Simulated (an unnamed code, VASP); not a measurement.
# ZrTeSe in two plane-wave programs, part 2 of 2

Wanted: the spread between two codes on one cell, functional and k mesh. The cell is taken from a series of runs on this material, whose earlier steps may have relaxed, scaled, displaced or heated it; both programs get it as it stands.

VASP 6.6.1 and the unnamed code.

So far: The starting structure; VASP: zone-centre phonons, PBE.

### 3. The unnamed code: zone-centre phonons, PBE

Level of this step: the unnamed code beside VASP: Kohn-Sham DFT, plane waves, PBE (unnamed code).

The unnamed code runs on its PAW soft_1 files.

The same cell, functional, mesh and smearing now go to the unnamed code, which takes its cutoff from its data sets.

Input file input.yaml:

```yaml
crystal:
  lattice:
    - [3.811203003, 0.0, 0.0]
    - [-1.9056015015, 3.3679577751, 0.0]
    - [0.0, 0.0, 30.0]
  atoms:
    - { symbol: Zr, position: [0.0003875083, 0.0007750167, 0.3367078085] }
    - { symbol: Se, position: [0.3312899606, 0.6625799212, 0.3867537389] }
    - { symbol: Te, position: [0.668322531, 0.3366450621, 0.2732051193] }
  periodic: [true, true, false]
kpoints:
  mp_grid: { grid: [12, 12, 1] }
hamiltonian:
  xc: pbe
  pseudopotentials: { kind: paw, paw: { folder: soft_1 } }
scf:
  occupations: { method: methfessel_paxton, width: 0.2 }
output:
  eigenvalues: true
phonons:
  method: dfpt
```

Run with:

```
$ dft run input.yaml --threads 4 --pin off --max-ram 16384MiB --backend cpu --events-out ev --progress --plain --runs-dir out
```

Numbers of over 12 decimals in the logs are rounded to 6 here.

Output:

```text
zone centre: on kpoints.mp_grid the ground state, and the responses unless they are solved on pairs of k-points, stand on 43 of the mesh's 144 k-points, reduced under 2 symmetry operations, with k and −k counted as one. Each operation leaves every solved displacement unchanged or reverses it
Engine: dft, aarch64-unknown-linux-gnu
Pseudopotentials: kind: paw
Pseudopotential: Zr, paw, valence charge 12, recommended cutoff 420 eV (normal), soft_1/Zr.paw
Pseudopotential: Se, paw, valence charge 16, recommended cutoff 420 eV (normal), soft_1/Se.paw
Pseudopotential: Te, paw, valence charge 16, recommended cutoff 420 eV (normal), soft_1/Te.paw
Functional definition: PBE
  parameter kappa = 0.804
  parameter beta = 0.066725
  exchange = pbe_x(kappa = kappa, mu = beta*pi^2/3)
  correlation = pbe_c(beta = beta)
Crystal: 3 atoms, lattice volume = 385.079 Å³
Basis set: ecut = 420 eV, 7553 PW (Γ), exchange–correlation on 54×54×432 points (8 copies of the dense FFT grid, shifted against one another)
Bands: 27, of which v1, the nominal top of the filled ones, is band 22 counted from 1 (21 counted from 0)
Symmetry: 2 space group operations
k-points: 43 of 144 (time reversal used)
Non-local potential: Zr, projectors of the file, l = 0: 3, l = 1: 2, l = 2: 2, l = 3: 1
Non-local potential: Se, projectors of the file, l = 0: 2, l = 1: 2, l = 2: 3, l = 3: 1
Non-local potential: Te, projectors of the file, l = 0: 2, l = 1: 2, l = 2: 2, l = 3: 1
PAW form: soft (Blöchl's): semilocal exchange-correlation on the pseudo side does not see the compensation charge
PAW one-centre angular grid: Zr, 590 points (default); XC on 64 Gauss nodes
PAW one-centre angular grid: Se, 590 points (default); XC on 64 Gauss nodes
PAW one-centre angular grid: Te, 590 points (default); XC on 64 Gauss nodes
Initial density: superposition of atomic densities (neutral atoms: chi_scale 0, normalization atom)
Initial wavefunctions: pseudopotential atomic-orbital guess
Functional: x = pbe(κ = 0.804, μ = 0.219515), c = pbe(β = 0.066725)
iter 1 solved again at ethr=3.04e-3 eV; its pass at ethr=3.10e-3 eV (dr2=1.34e0 eV) is discarded
SCF iter   1: F=—  HF=-16636.697669 eV  |F-HF|=—  |Δ(HF+E_count)|=         —  Δρ=1.44e-2  dr2=1.34e0  ethr=3.04e-3  ⟨swp⟩=1.1  Hψ=9423  notcnv=0
preconditioner: auto → LDOS  [metal: Δε(μ)=0.107 eV  Ē_g=7.647 eV  σ=0.200 eV  W_gap=0.40  n_scr=28 (ndim 8)  ℏωp=7.6 eV  f_vac=0.750  D(μ)=0.57/eV (n_scr^D=4)  β→1.0]
SCF iter   2: F=—  HF=-16636.868385 eV  |F-HF|=—  |Δ(HF+E_count)|=   1.71e-1  S|Δr|=    0.00e0  Δρ=1.17e-2  dr2=2.46e0  ethr=3.04e-3  ⟨swp⟩=6.5  Hψ=3462  notcnv=0  defer=1
SCF iter   3: F=—  HF=-16636.384718 eV  |F-HF|=—  |Δ(HF+E_count)|=   4.84e-1  S|Δr|=    0.00e0  Δρ=3.18e-3  dr2=3.25e-1  ethr=3.04e-3  ⟨swp⟩=4.1  Hψ=2969  notcnv=0  defer=5
SCF iter   4: F=—  HF=-16636.361559 eV  |F-HF|=—  |Δ(HF+E_count)|=   2.32e-2  S|Δr|=    0.00e0  Δρ=1.29e-3  dr2=9.09e-3  ethr=7.40e-4  ⟨swp⟩=2.5  Hψ=1728  notcnv=0  defer=5
SCF iter   5: F=—  HF=-16636.360363 eV  |F-HF|=—  |Δ(HF+E_count)|=   1.20e-3  S|Δr|=    0.00e0  Δρ=3.72e-4  dr2=6.09e-4  ethr=2.07e-5  ⟨swp⟩=3.7  Hψ=2603  notcnv=0  defer=5
SCF iter   6: F=—  HF=-16636.360408 eV  |F-HF|=—  |Δ(HF+E_count)|=   4.51e-5  S|Δr|=    0.00e0  Δρ=9.98e-5  dr2=5.85e-5  ethr=1.38e-6  ⟨swp⟩=3.6  Hψ=2391  notcnv=0  defer=5
SCF iter   7: F=—  HF=-16636.360420 eV  |F-HF|=—  |Δ(HF+E_count)|=   1.20e-5  S|Δr|=    0.00e0  Δρ=2.01e-5  dr2=1.89e-6  ethr=1.33e-7  ⟨swp⟩=3.4  Hψ=2065  notcnv=0  defer=5
SCF iter   8: F=—  HF=-16636.360499 eV  |F-HF|=—  |Δ(HF+E_count)|=   7.85e-5  S|Δr|=    0.00e0  Δρ=6.35e-6  dr2=1.07e-7  ethr=4.30e-9  ⟨swp⟩=3.4  Hψ=2196  notcnv=0  defer=5
SCF iter   9: F=—  HF=-16636.360499 eV  |F-HF|=—  |Δ(HF+E_count)|=   6.23e-7  S|Δr|=    0.00e0  Δρ=1.71e-6  dr2=1.74e-8  ethr=2.44e-10  ⟨swp⟩=3.5  Hψ=2504  notcnv=0  defer=5
SCF iter  10: F=—  HF=-16636.360499 eV  |F-HF|=—  |Δ(HF+E_count)|=   5.22e-8  S|Δr|=    0.00e0  Δρ=4.60e-7  dr2=1.19e-9  ethr=3.94e-11  ⟨swp⟩=3.6  Hψ=2602  notcnv=0  defer=5
SCF iter  11: F=—  HF=-16636.360499 eV  |F-HF|=—  |Δ(HF+E_count)|=   6.29e-9  S|Δr|=    0.00e0  Δρ=1.33e-7  dr2=8.17e-11  ethr=2.71e-12  ⟨swp⟩=3.1  Hψ=2449  notcnv=0  defer=5
SCF iter  12: F=-16636.360499 eV  HF=-16636.360499 eV  |F-HF|=5.09e-10  |Δ(HF+E_count)|=   1.42e-9  S|Δr|=    0.00e0  Δρ=3.58e-8  dr2=8.13e-12  ethr=1.00e-12  ⟨swp⟩=17.1  Hψ=8990  notcnv=0
SCF 1 converged in 12 iterations: F = -16636.360499 eV  dr2 = 8.13e-12
  greatest PAW one-centre occupation: 1.000 electrons in one spin orbital (limit 2), on the Se atom at site 1 (counted from 0), in its partial waves of l = 2
DFPT response loops at Γ: preconditioner auto → none (partly filled bands, converged f_vac=0.757); β = 0.50; Broyden in place of MSR1
SCF converged after 12 iterations
Stability not checked: this state was not tested for a lower state beside it, because cold or Methfessel-Paxton smearing, or corrected tetrahedra, fill the levels in a way that the test cannot read (fill_not_monotonic; see scf.lower_state_search)
Free energy (F): -16636.360499 eV
Harris-Foulkes:  -16636.360499 eV  (|F-HF|=5.09e-10)
Internal energy: -16636.359399 eV  (E = F + TS)
E sigma→0 (E₀):  -16636.360224 eV
Entropy (-TS):   -0.001101 eV (-0.367 meV/atom)
Fermi energy:    -4.896113 eV
--- Per-component energies (eV) ---
  E_band       = -1397.425997
  E_kinetic    = 598.113127
  E_local      = -83205.184267  (includes V_loc(G=0)·N_el)
  E_nonlocal   = -214.546209
  E_hartree    = 41239.569340
  E_xc         = -362.302431
  E_vxc        = -375.069467  (∫ρ·V_xc dr)
  E_paw        = -9765.868764  (= ΣΔE_a)
  E_vpaw       = -679.877689  (= ΣTr[D̂ρ^β])
  E_aug_tail   = -0.000315  (compensation charges beyond the density's cutoff)
  E_ewald      = 35073.860121
  E_smearing   = -0.001101  (= −TS)
  E_closure    = 0.000000  (closes the sum)
  Σ components = -16636.360499   (vs F -16636.360499, Δ=0.00e0)
--- Band table (eV; the first three rows and the last of 43) ---
  k-point 0: bands = [... 18 lower, -7.5424, -6.5716, -4.6607, -4.5241, -4.2600, -4.1259, -3.7777, -1.0930, ... 1 higher]
  k-point 1: bands = [... 18 lower, -7.5204, -6.3998, -5.3901, -4.8911, -4.1562, -3.7452, -3.5283, -1.4660, ... 1 higher]
  k-point 2: bands = [... 18 lower, -7.4738, -6.5682, -6.0920, -5.3088, -4.3065, -3.3070, -3.2289, -1.8882, ... 1 higher]
  k-point 42: bands = [... 18 lower, -7.9872, -7.5579, -7.2877, -6.6976, -3.8135, -3.3462, -2.4703, -1.7784, ... 1 higher]
--- Phonons (Γ-DFPT): 9 representative perturbations + reference, on 43 of 144 k-points (Σ response iterations 43) ---
  k mesh reduced under 2 symmetry operations, with k and −k counted as one. Each operation leaves every solved displacement unchanged or reverses it
  ASR residual: 1.249e-4 → 0.000e0 eV/Å²; symmetrization residual: 2.150e-5 eV/Å²
  ASR residual per site (eV/Å²): 1.25e-4 3.65e-5 4.96e-5
  Γ frequencies (cm⁻¹): 0.00 0.00 0.00 91.27 93.82 142.66 145.45 153.96 241.59
  non-analytic LO–TO correction: not included (Born effective charges unavailable; polar crystals: no LO–TO splitting at Γ)
```

Wall time 2.3 min (4 threads of Arm Neoverse V2, shared host); peak memory 1.9 GiB.

### 4. Comparison

Known differences besides the potentials themselves: the unnamed code cuts the interaction across the vacuum, VASP repeats the sheet without a dipole correction; the data sets hold 44 valence electrons in the unnamed code (on its PAW soft_1 files) and 24 in VASP; the cutoff is 420 eV in the unnamed code and 500 eV in VASP. Total energies have different zeros and are not compared.

The two programs side by side:

```tsv
quantity	unnamed code	VASP	difference
optical mode 1 (cm⁻¹)	91.3	91.6	-0.38 %
optical mode 2 (cm⁻¹)	93.8	94.2	-0.38 %
optical mode 3 (cm⁻¹)	142.7	143.6	-0.65 %
optical mode 4 (cm⁻¹)	145.4	146.5	-0.70 %
optical mode 5 (cm⁻¹)	154.0	154.1	-0.11 %
optical mode 6 (cm⁻¹)	241.6	241.7	-0.03 %
```

Modes are paired by rising frequency, not by their patterns, so a pair may set unlike modes beside each other; they are those without the splitting of longitudinal modes. Where the cell holds vacuum, a pressure given here is an average over it and none of the material.

### 5. Outcome

```json
{"r.m.s. difference of the optical zone-centre modes, each program's sorted by frequency (zone-centre phonons, PBE)": "0.61 cm⁻¹", "difference in optical mode 4 (zone-centre phonons, PBE)": "-0.7 %"}
```

**Reading.** The r.m.s. difference of the optical zone-centre modes, each program's sorted by frequency is 0.61 cm⁻¹ (zone-centre phonons, PBE). The data sets hold unlike numbers of valence electrons (44 in the unnamed code and 24 in VASP), so part of the differences may come from the potentials. Among the rows given in per cent, the largest difference of the zone-centre phonons, PBE pair is in optical mode 4, -0.7 %. How closely two codes agree says nothing of how well the functional describes the real material.

[Lines on the potential files, build, host, timing and source positions are cut from VASP's logs without a mark.]

[Logs are printed without paths, hosts, clocks, repeated set-up lines and the standing remarks that a program may print on its own settings, such as how far it seeks lower states.]

[Hosts, paths, dates, database ids (printed as entryN), source tags and the programs' standing remarks are cut or masked in the printed files.]

[VASP runs that did not converge can be left out without a line of their own.]
